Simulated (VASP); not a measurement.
# BH₂Br: screened Coulomb integrals of an active space by constrained RPA, by functional

BH₂Br, molecule in box, 4 atoms in the cell.

| Functional | Screened Coulomb integral, mean over all pairs of target states (eV) | Bare Coulomb integral, mean over all pairs (eV) | Screened exchange between different states, mean (eV) | Bare exchange between different states, mean (eV) | Time (s) |
|---|---|---|---|---|---|
| PBE | 7.42 | 8.90 | 0.13 | 0.16 | 79 |
| LDA | 7.44 | 8.94 | 0.14 | 0.17 | 63 |
| r2SCAN | 7.57 | 8.93 | 0.13 | 0.16 | 199 |
| PBE0 | 7.49 | 8.73 | 0.12 | 0.15 | 167 |

## Input of the first row

INCAR.step1:
```
ALGO = Normal
EDIFF = 1E-7
ENCUT = 420
GGA = PE
ISMEAR = -1
LASPH = T
LCHARG = F
LWAVE = T
NELM = 150
PREC = Accurate
SIGMA = 0.02
```

INCAR.step2, as INCAR.step1 but for:
```
- NELM = 150
+ LOPTICS = T
+ NBANDS = 398
+ NELM = 40
+ NELMIN = 12
```

INCAR.step3:
```
ALGO = CRPA
ENCUT = 420
ENCUTGW = 80
GGA = PE
ISMEAR = -1
LASPH = T
LCHARG = F
LOCALIZED_BASIS = BLOCH
LWAVE = F
NBANDS = 400
NCRPA_BANDS = 6 7
NTARGET_STATES = 6 7
PREC = Accurate
PRECFOCK = Fast
SIGMA = 0.02
```

KPOINTS:
```
k-points
0
Gamma
  1 1 1
```

POSCAR:
```
BH2Br
1.0
   11.5800000000      0.0000000000      0.0000000000
    0.0000000000     10.5100000000      0.0000000000
    0.0000000000      0.0000000000     10.7000000000
B Br H
1 1 2
Direct
    0.4712133000      0.4891484300      0.4963224300
    0.6114550900      0.4521931500      0.5792850500
    0.3885449100      0.4280352100      0.5232943900
    0.4715932600      0.5719647900      0.4207149500
```

Commands (each step's output is kept before the next begins):
```
cat potpaw_PBE.64/B_GW/POTCAR potpaw_PBE.64/Br_GW/POTCAR potpaw_PBE.64/H_GW/POTCAR > POTCAR
cp INCAR.step1 INCAR
mpirun -np 8 vasp_std > vasp.out
cp INCAR.step2 INCAR
mpirun -np 8 vasp_std > vasp.out
cp INCAR.step3 INCAR
mpirun -np 8 vasp_std > vasp.out
```

Changes of the last row against the first:
```
(all steps)
+ LHFCALC = True
+ AEXX = 0.25
```

VASP 6.6.1 took 79 s on 8 cores (Intel Xeon 6975P-C (Granite Rapids)), a shared host.
